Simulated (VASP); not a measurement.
Given:

```xyz
8
Lattice="7.1024 0.0000 0.0000 0.0000 3.9024 0.0000 0.0000 0.0000 5.4096" Properties=species:S:1:pos:R:3 pbc="T T T"
Zr     1.2533     0.9756     3.4118
Zr     5.8491     2.9268     1.9978
Zr     2.2979     2.9268     0.7070
Zr     4.8045     0.9756     4.7026
Ge     0.3422     0.9756     0.8244
Ge     6.7602     2.9268     4.5852
Ge     3.2090     2.9268     3.5292
Ge     3.8934     0.9756     1.8804
```

Computed with r2SCAN meta-GGA, VASP's PBE PAW potentials (set 64) (plane waves; VASP). Run with 400 eV cut-off, 5×9×7 Γ-centred mesh, tetrahedra with Blöchl corrections, potentials Zr_sv Ge_d.

Tabulate the total density of states (states/eV per cell) against energy (eV; zero at the valence-band maximum or, without a gap, the Fermi level).

```tsv
E (eV)	DOS (states/eV)
-9.92	1.70
-9.72	0.00
-9.61	0.00
-9.41	1.02
-9.20	2.30
-9.10	1.61
-8.89	1.28
-8.68	1.34
-8.58	1.73
-8.38	2.44
-8.27	5.10
-8.06	3.23
-7.86	1.55
-7.75	1.08
-7.55	0.61
-7.34	0.01
-7.24	0.00
-7.03	0.00
-6.83	0.00
-6.72	0.00
-6.52	0.00
-6.31	0.00
-6.21	0.00
-6.00	0.00
-5.90	0.00
-5.69	0.13
-5.48	1.60
-5.38	2.77
-5.17	3.84
-4.97	3.33
-4.87	3.02
-4.66	2.85
-4.45	3.63
-4.35	3.93
-4.14	3.84
-3.94	4.63
-3.83	4.84
-3.63	4.77
-3.42	4.38
-3.32	6.05
-3.11	8.93
-3.01	8.41
-2.80	4.56
-2.59	5.55
-2.49	4.69
-2.29	3.63
-2.08	3.70
-1.98	3.96
-1.77	7.54
-1.56	5.86
-1.46	5.47
-1.25	4.60
-1.05	4.33
-0.94	3.83
-0.74	3.07
-0.53	3.29
-0.43	4.53
-0.22	2.64
-0.12	2.04
0.09	0.73
0.30	2.29
0.40	3.46
0.61	4.29
0.81	3.66
0.92	4.37
1.12	5.68
1.33	5.68
1.43	5.83
1.64	5.95
1.84	5.97
1.95	6.66
2.15	7.00
2.26	8.01
2.46	9.07
2.67	8.97
2.77	10.2
2.98	7.33
3.19	5.91
3.29	3.93
3.50	1.23
```
Within 2 eV below the Fermi level the largest weight inside VASP's projection spheres is Zr d, then Ge p.

The structure comes from a computed database's ZrGe entry (Pnma); how it stands against other phases isn't given here. It was relaxed first.
